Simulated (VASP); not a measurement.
# GaF3 (Fm-3m) in VASP: further runs

GaF3 is run at these levels: PBE; tasks: single point, relaxation of cell and atoms.

Program: VASP 6.6.1. These are calculated values, not measurements. Logs are shortened: lines on timing, memory, paths and dates and some standing lists are left out, and cuts for length are marked.

**1. The cell of the first run**

Symmetry: Fm-3m, No. 225, cubic system. Conventional cell: a = 5.273 Å, b = 5.273 Å, c = 5.273 Å, α = 90.00°, β = 90.00°, γ = 90.00°. Within 3.0 Å of Ga (site symmetry m-3m) lie 14 F at 2.28 to 2.64 Å. F (site symmetry -43m) has 4 Ga at 2.28 Å and 10 F at 2.28 to 2.64 Å within 3.0 Å. F (site symmetry m-3m) has 8 F at 2.28 Å and 6 Ga at 2.64 Å within 3.0 Å.

The cell was built from a structure type or drawn by symmetry, and may not be a known phase.

**2. Single point, PBE**

The input, INCAR:

```
SYSTEM = GaF3
ALGO     = Normal         ! electronic algorithm
EDIFF    = 1E-6           ! SCF threshold, eV
ENCUT    = 600            ! plane-wave cutoff, eV
GGA      = PE             ! functional
GGA_COMPAT= .False.      
ISIF     = 2              ! what is computed and relaxed
ISMEAR   = 0              ! smearing method
LASPH    = .True.         ! aspherical terms in the spheres
LCHARG   = .False.        ! write CHGCAR
LREAL    = .False.        ! projectors in reciprocal space
LWAVE    = .False.        ! write WAVECAR
NBANDS   = 25             ! bands
NELM     = 120            ! most SCF steps
PREC     = Accurate       ! precision mode
SIGMA    = 0.1            ! smearing width, eV
```

The input, KPOINTS:

```
k-points
0
Gamma
  6 6 6
  0 0 0
```

The input, POSCAR:

```
GaF3
1.0
    0.0000000000      2.6364338201      2.6364338201
    2.6364338201      0.0000000000      2.6364338201
    2.6364338201      2.6364338201      0.0000000000
Ga F
1 3
Direct
    0.5000000000      0.5000000000      0.5000000000
    0.2500000000      0.2500000000      0.2500000000
    0.7500000000      0.7500000000      0.7500000000
    0.0000000000      0.0000000000      0.0000000000
```

Potentials or basis: VASP PAW PBE potentials, release 64 (Ga_d, F).

Started as:

```bash
> cat potpaw_PBE.64/Ga_d/POTCAR potpaw_PBE.64/F/POTCAR > POTCAR
> mpirun -np 1 vasp_std > vasp.out
```

OUTCAR:

```text
SYSTEM = GaF3
   EDIFF = 1E-6
   ENCUT = 600
   GGA = PE
   ISIF = 2
   ISMEAR = 0
   LASPH = .True.
   LREAL = .False.
   NELM = 120
   PREC = Accurate

 ion  position               nearest neighbor table
   1  0.500  0.500  0.500-   2 2.28   2 2.28   2 2.28   3 2.28   3 2.28   3 2.28   3 2.28   2 2.28

   2  0.250  0.250  0.250-   1 2.28   1 2.28   1 2.28   1 2.28
   3  0.750  0.750  0.750-   1 2.28   1 2.28   1 2.28   1 2.28
   4  0.000  0.000  0.000-

  LATTYP: Found a face centered cubic cell.
 ALAT       =     5.2728676402

  Lattice vectors:

 A1 = (   0.0000000000,   2.6364338201,   2.6364338201)
 A2 = (   2.6364338201,   0.0000000000,   2.6364338201)
 A3 = (   2.6364338201,   2.6364338201,   0.0000000000)

Analysis of symmetry for initial positions (statically):
=====================================================================
 Subroutine PRICEL returns:
 Original cell was already a primitive cell.

 Routine SETGRP: Setting up the symmetry group for a
 face centered cubic supercell.

 Subroutine GETGRP returns: Found 48 space group operations
 (whereof 48 operations were pure point group operations)
 out of a pool of 48 trial point group operations.

The static configuration has the point symmetry O_h .

Analysis of symmetry for dynamics (positions and initial velocities):
=====================================================================
 Subroutine PRICEL returns:
 Original cell was already a primitive cell.

 Routine SETGRP: Setting up the symmetry group for a
 face centered cubic supercell.

 Subroutine GETGRP returns: Found 48 space group operations
 (whereof 48 operations were pure point group operations)
 out of a pool of 48 trial point group operations.

The dynamic configuration has the point symmetry O_h .

 Subroutine INISYM returns: Found 48 space group operations
 (whereof 48 operations are pure point group operations),
 and found     1 'primitive' translations

----------------------------------------------------------------------------------------

                                     Primitive cell

  volume of cell :      36.6506

  direct lattice vectors                    reciprocal lattice vectors
     0.000000000  2.636433820  2.636433820    -0.189650124  0.189650124  0.189650124
     2.636433820  0.000000000  2.636433820     0.189650124 -0.189650124  0.189650124
     2.636433820  2.636433820  0.000000000     0.189650124  0.189650124 -0.189650124

  length of vectors
     3.728480465  3.728480465  3.728480465     0.328483650  0.328483650  0.328483650

  position of ions in fractional coordinates (direct lattice)
     0.500000000  0.500000000  0.500000000
     0.250000000  0.250000000  0.250000000
     0.750000000  0.750000000  0.750000000
     0.000000000  0.000000000  0.000000000

  ion indices of the primitive-cell ions
   primitive index   ion index
                 1           1
                 2           2
                 3           3
                 4           4

----------------------------------------------------------------------------------------

 KPOINTS: k-points

Automatic generation of k-mesh.
 Grid dimensions read from file:
 generate k-points for:    6    6    6

 Generating k-lattice:

  Cartesian coordinates                     Fractional coordinates (reciprocal lattice)
    -0.031608354  0.031608354  0.031608354     0.166666667  0.000000000  0.000000000
     0.031608354 -0.031608354  0.031608354     0.000000000  0.166666667  0.000000000
     0.031608354  0.031608354 -0.031608354     0.000000000  0.000000000  0.166666667

  Length of vectors
     0.054747275  0.054747275  0.054747275

  Shift w.r.t. Gamma in fractional coordinates (k-lattice)
     0.000000000  0.000000000  0.000000000

 Subroutine IBZKPT returns following result:
 ===========================================

 Found     16 irreducible k-points:

 Following reciprocal coordinates:
            Coordinates               Weight
  0.000000  0.000000  0.000000      1.000000
  0.166667  0.000000  0.000000      8.000000
  0.333333  0.000000  0.000000      8.000000
  0.500000  0.000000  0.000000      4.000000
  0.166667  0.166667  0.000000      6.000000
  0.333333  0.166667  0.000000     24.000000
[... 8 lines left out ...]
 -0.333333  0.333333  0.166667     24.000000
 -0.333333  0.500000  0.166667     12.000000
   k-points           NKPTS =     16   k-points in BZ     NKDIM =     16   number of bands    NBANDS=     25
   number of dos      NEDOS =    301   number of ions     NIONS =      4
   total plane-waves  NPLWV =  27000
   dimension x,y,z NGX =    30 NGY =   30 NGZ =   30
   dimension x,y,z NGXF=    60 NGYF=   60 NGZF=   60
   ions per type =               1   3
   NGX,Y,Z   is equivalent  to a cutoff of  13.38, 13.38, 13.38 a.u.
   NGXF,Y,Z  is equivalent  to a cutoff of  26.75, 26.75, 26.75 a.u.
 SYSTEM =  GaF3
   PREC   = accura    normal or accurate (medium, high low for compatibility)
   ISTART =      0    job   : 0-new  1-cont  2-samecut
   ICHARG =      2    charge: 1-file 2-atom 10-const
   ISPIN  =      1    spin polarized calculation?
   LNONCOLLINEAR =      F non collinear calculations
   LSORBIT =      F    spin-orbit coupling
   LASPH  =      T    aspherical Exc in radial PAW
   ENCUT  =  600.0 eV  44.10 Ry    6.64 a.u.   7.45  7.45  7.45*2*pi/ulx,y,z
   NELM   =    120;   NELMIN=  2; NELMDL= -5     # of ELM steps
   EDIFF  = 0.1E-05   stopping-criterion for ELM
   LREAL  =      F    real-space projection
   EDIFFG = 0.1E-04   stopping-criterion for IOM
   NSW    =      0    number of steps for IOM
   IBRION =     -1    ionic relax: 0-MD 1-quasi-New 2-CG
   NFREE  =      0    steps in history (QN), initial steepest desc. (CG)
   ISIF   =      2    stress and relaxation
   ISYM   =      2    0-nonsym 1-usesym 2-fastsym
   POTIM  = 0.5000    time-step for ionic-motion
   TEBEG  =    0.0;   TEEND  =   0.0 temperature during run
   PSTRESS=    0.0 pullay stress
   NELECT =      34.0000    total number of electrons
   NUPDOWN=      -1.0000    fix difference up-down
   EMIN   =  10.00;   EMAX   =-10.00  energy-range for DOS
   EFERMI =   0.00;   METHOD = LEGACY
   ISMEAR =     0;   SIGMA  =   0.10  broadening in eV -4-tet -1-fermi 0-gaus
   EFERMI_NEDOS =   21; number of points for ismear=-14 and -15
   IALGO  =     38    algorithm
   IMIX   =      4    mixing-type and parameters
     AMIX     =   0.40;   BMIX     =  1.00
     AMIX_MAG =   1.60;   BMIX_MAG =  1.00
  volume/ion in A,a.u.               =       9.16        61.83
  Fermi-wavevector in a.u.,A,eV,Ry     =   1.596642  3.017216 34.684873  2.549266
  Thomas-Fermi vector in A             =   2.694373
   LORBIT       =      0    0 simple, 1 ext, 2 COOP (PROOUT), +10 PAW based schemes
   GGA     = PE    functional components
   LHFCALC =     F    Hartree Fock is set to
   AEXX    =    0.0000 exact exchange contribution
   IVDW    =     0    specifies the selected vdW correction
   LEPSILON=     F    determine dielectric tensor
   LRPA    =     F    only Hartree local field effects (RPA)
 non-spin polarized calculation
 Gauss-broadening in eV      SIGMA  =   0.10
  energy-cutoff  :      600.00
  volume of cell :       36.65
 maximum number of plane-waves:      1243
 NGX is ok and might be reduce to    30
   NGX = 15   NGY = 15   NGZ = 15

 number of electron      34.0000034 magnetization

 Free energy of the ion-electron system (eV)
  ---------------------------------------------------
  ext. energy  EPLUGINS =         0.00000000
  ---------------------------------------------------
  free energy    TOTEN  =       -14.26941317 eV

  energy without entropy =      -14.26808035  energy(sigma->0) =      -14.26874676

 E-fermi :   3.2447     XC(G=0): -12.0272

 val. band max:        3.1574725100   @ k =   0.5000   0.5000   0.0000
 cond. band min:       4.1061143176   @ k =   0.1667   0.0000   0.0000
 fundamental gap:      0.9486418077
 Fermi energy:         3.2446882810

 k-point     1 :       0.0000    0.0000    0.0000
  band No.  band energies     occupation
      1     -20.1750      2.00000
      2     -18.3703      2.00000
      3     -16.0187      2.00000
      4     -11.2952      2.00000
      5     -11.2952      2.00000
      6     -11.2952      2.00000
[... 17 lines left out ...]
     24      23.3208      0.00000
     25      23.3208      0.00000

 k-point     2 :       0.1667    0.0000    0.0000
  band No.  band energies     occupation
      1     -20.0187      2.00000
      2     -18.4595      2.00000
      3     -16.1204      2.00000
      4     -11.2858      2.00000
      5     -11.2858      2.00000
      6     -11.2455      2.00000
[... 17 lines left out ...]
     24      22.9504      0.00000
     25      23.4146      0.00000

 k-point     3 :       0.3333    0.0000    0.0000
  band No.  band energies     occupation
      1     -19.6125      2.00000
      2     -18.7101      2.00000
      3     -16.3435      2.00000
      4     -11.2736      2.00000
      5     -11.2736      2.00000
      6     -11.2024      2.00000
[... 17 lines left out ...]
     24      22.5585      0.00000
     25      23.8876      0.00000

 k-point     4 :       0.5000    0.0000    0.0000
  band No.  band energies     occupation
      1     -19.1713      2.00000
      2     -19.0620      2.00000
      3     -16.4647      2.00000
      4     -11.2718      2.00000
      5     -11.2718      2.00000
      6     -11.1969      2.00000
[... 17 lines left out ...]
     24      22.8174      0.00000
     25      25.0806      0.00000
[... 253 lines left out ...]
 k-point    14 :       0.5000    0.3333    0.1667
  band No.  band energies     occupation
      1     -19.3517      2.00000
      2     -18.7932      2.00000
      3     -16.5588      2.00000
      4     -11.2403      2.00000
      5     -11.2212      2.00000
      6     -11.2044      2.00000
[... 17 lines left out ...]
     24      21.7592      0.00000
     25      25.0524      0.00000

 k-point    15 :      -0.3333    0.3333    0.1667
  band No.  band energies     occupation
      1     -19.0404      2.00000
      2     -19.0098      2.00000
      3     -16.6719      2.00000
      4     -11.2331      2.00000
      5     -11.2032      2.00000
      6     -11.1947      2.00000
[... 17 lines left out ...]
     24      22.5203      0.00000
     25      23.4005      0.00000

 k-point    16 :      -0.3333    0.5000    0.1667
  band No.  band energies     occupation
      1     -19.0903      2.00000
      2     -18.8914      2.00000
      3     -16.7472      2.00000
      4     -11.2166      2.00000
      5     -11.1987      2.00000
      6     -11.1891      2.00000
[... 17 lines left out ...]
     24      22.9540      0.00000
     25      23.5640      0.00000

------------------------ aborting loop because EDIFF is reached ----------------------------------------

  FORCE on cell =-STRESS in cart. coord.  units (eV):
  Direction    XX          YY          ZZ          XY          YZ          ZX
  --------------------------------------------------------------------------------------
  -------------------------------------------------------------------------------------
  Total       -0.0690215     -0.0690215     -0.0690215      0.0000000     -0.0000000      0.0000000
  in kB       -3.0172692     -3.0172692     -3.0172692      0.0000000     -0.0000000      0.0000000
  external PRESSURE =      -3.0172692 kB  Pullay stress =       0.0000000 kB

 VOLUME and BASIS-vectors are now :
 -----------------------------------------------------------------------------
  energy-cutoff  :      600.00
  volume of cell :       36.65
      direct lattice vectors                 reciprocal lattice vectors
     0.000000000  2.636433820  2.636433820    -0.189650124  0.189650124  0.189650124
     2.636433820  0.000000000  2.636433820     0.189650124 -0.189650124  0.189650124
     2.636433820  2.636433820  0.000000000     0.189650124  0.189650124 -0.189650124

 POSITION                                       TOTAL-FORCE (eV/Angst)
 -----------------------------------------------------------------------------------
      2.63643      2.63643      2.63643         0.000000      0.000000      0.000000
      1.31822      1.31822      1.31822        -0.000000     -0.000000      0.000000
      3.95465      3.95465      3.95465         0.000000      0.000000     -0.000000
      0.00000      0.00000      0.00000         0.000000      0.000000      0.000000
 -----------------------------------------------------------------------------------
    total drift:                                0.000000     -0.000000      0.000000

  FREE ENERGIE OF THE ION-ELECTRON SYSTEM (eV)
  ---------------------------------------------------
  free  energy   TOTEN  =       -14.2694131664 eV

  energy  without entropy=      -14.2680803527  energy(sigma->0) =      -14.26874676
```

It took 10 s on 1 thread of Intel Xeon 6975P-C (Granite Rapids), shared host; peak memory 0.16 GiB.

What came out:

* Free energy: -14.2694 eV
* Pressure: -0.3 GPa
* Band gap on the k mesh: zero (bands 17 and 18 overlap by 0.88 eV)

**3. Single point, PBE**

This run uses another cell than the first one, of 12.90 Å³/atom.

The input, INCAR:

```
SYSTEM = GaF3
PREC     = Accurate       ! precision mode
ENCUT    = 600            ! plane-wave cutoff, eV
EDIFF    = 1E-6           ! SCF threshold, eV
ISMEAR   = 0              ! smearing method
SIGMA    = 0.1            ! smearing width, eV
LREAL    = .FALSE.        ! projectors in reciprocal space
LASPH    = .TRUE.         ! aspherical terms in the spheres
NELM     = 120            ! most SCF steps
ALGO     = Normal         ! electronic algorithm
ISIF     = 2              ! what is computed and relaxed
LWAVE    = .FALSE.        ! write WAVECAR
LCHARG   = .FALSE.        ! write CHGCAR
GGA      = PE             ! functional
NBANDS   = 25             ! bands
GGA_COMPAT= .FALSE.
```

The input, KPOINTS:

```
Automatic mesh
0
G
  6 6 6
  0 0 0
```

The input, POSCAR:

```
GaF3
1.0
    0.0000000000      2.9546276400      2.9546276400
    2.9546276400      0.0000000000      2.9546276400
    2.9546276400      2.9546276400      0.0000000000
Ga F
1 3
Direct
    0.5000000000      0.5000000000      0.5000000000
    0.2500000000      0.2500000000      0.2500000000
    0.7500000000      0.7500000000      0.7500000000
    0.0000000000      0.0000000000      0.0000000000
```

Potentials or basis: VASP PAW PBE potentials, release 64 (Ga_d, F).

Started as:

```bash
> cat potpaw_PBE.64/Ga_d/POTCAR potpaw_PBE.64/F/POTCAR > POTCAR
> mpirun -np 1 vasp_std > vasp.out
```

It took 13 s on 1 thread of Intel Xeon 6975P-C (Granite Rapids), shared host; peak memory 0.2 GiB.

It converged, with:

- Free energy: -13.0114 eV
- Pressure: -19.5 GPa
- Band gap on the k mesh: zero (bands 17 and 18 overlap by 0.57 eV)

Levels at points of the mesh, in eV from the Fermi level:
```tsv
k point	band 14	band 15	band 16	band 17	band 18	band 19	band 20	band 21
(0.00, 0.00, 0.00)	-2.16	-2.09	-0.64	-0.64	-0.64	7.55	7.55	7.55
(0.50, 0.00, 0.00)	-2.57	-0.29	-0.23	-0.23	0.84	6.21	7.43	7.43
(0.50, 0.50, 0.00)	-1.58	-1.08	-0.08	-0.08	0.73	6.20	8.12	8.12
```

**4. Relaxation of cell and atoms, PBE**

This run uses another cell than the first one, of 12.90 Å³/atom.

The input, INCAR:

```
SYSTEM = GaF3
PREC = Accurate ; ENCUT = 600
EDIFF = 1E-7 ; ISMEAR = 0
SIGMA = 0.1 ; LREAL = .FALSE.
LASPH = .TRUE. ; NELM = 120
ALGO = Normal ; ISIF = 3
LWAVE = .FALSE. ; LCHARG = .FALSE.
GGA = PE ; IBRION = 2
NSW = 90 ; EDIFFG = -0.04
GGA_COMPAT = .FALSE. ; NELMIN = 4
```

The input, KPOINTS:

```
regular mesh
0
G
  6 6 6
  0 0 0
```

POSCAR is that of step 3.

Started as:

```bash
> cat potpaw_PBE.64/Ga_d/POTCAR potpaw_PBE.64/F/POTCAR > POTCAR
> mpirun -np 1 vasp_std > vasp.out
```

Run time: 36 s. Hardware: 1 thread of Intel Xeon 6975P-C (Granite Rapids), shared host; peak memory 0.22 GiB.

The run converged. Its results:

* Free energy: -14.3301 eV
* Relaxed volume: 9.14 Å³/atom
* Relaxed cell: a = 3.725 Å, b = 3.725 Å, c = 3.725 Å, α = 60.00°, β = 60.00°, γ = 60.00°
* Space group after relaxing (to 0.1 Å): Fm-3m (No. 225)
* Energy gained by relaxing: 329.7 meV/atom
* Ionic steps: 4
* Pressure after relaxing: 0.3 GPa
* Band gap on the k mesh: zero (bands 17 and 18 overlap by 0.86 eV)

Step by step:
| step | energy change (eV) | largest force (eV/Å) | pressure (GPa) | volume (Å³) |
| --- | --- | --- | --- | --- |
| 1 | 0.0000 | 0.0000 | -19.45 | 51.59 |
| 2 | -1.1548 | 0.0000 | -11.44 | 40.76 |
| 3 | -1.3169 | 0.0000 | -1.53 | 37.04 |
| 4 | -1.3188 | 0.0000 | 0.32 | 36.55 |

Final structure:
```xyz
4
Lattice="0.0000 2.6340 2.6340 2.6340 0.0000 2.6340 2.6340 2.6340 0.0000" Properties=species:S:1:pos:R:3 pbc="T T T"
Ga    2.6340    2.6340    2.6340
F     1.3170    1.3170    1.3170
F     3.9509    3.9509    3.9509
F     2.6340    2.6340    5.2679
```

Levels at points of the mesh, in eV from the Fermi level:
```
           k point  band 15  band 16  band 17  band 18  band 19  band 20
(0.00, 0.00, 0.00)    -1.19    -1.19    -1.19    -0.95     9.32     9.32
(0.50, 0.00, 0.00)    -0.36    -0.35    -0.35     2.47     8.12     9.00
(0.50, 0.50, 0.00)    -1.73    -0.09    -0.09     2.17     8.02    10.46
```

Caveat: the volume moved by over 15 % at a fixed basis, so the end points are rough.

[end of part 1 of 2]
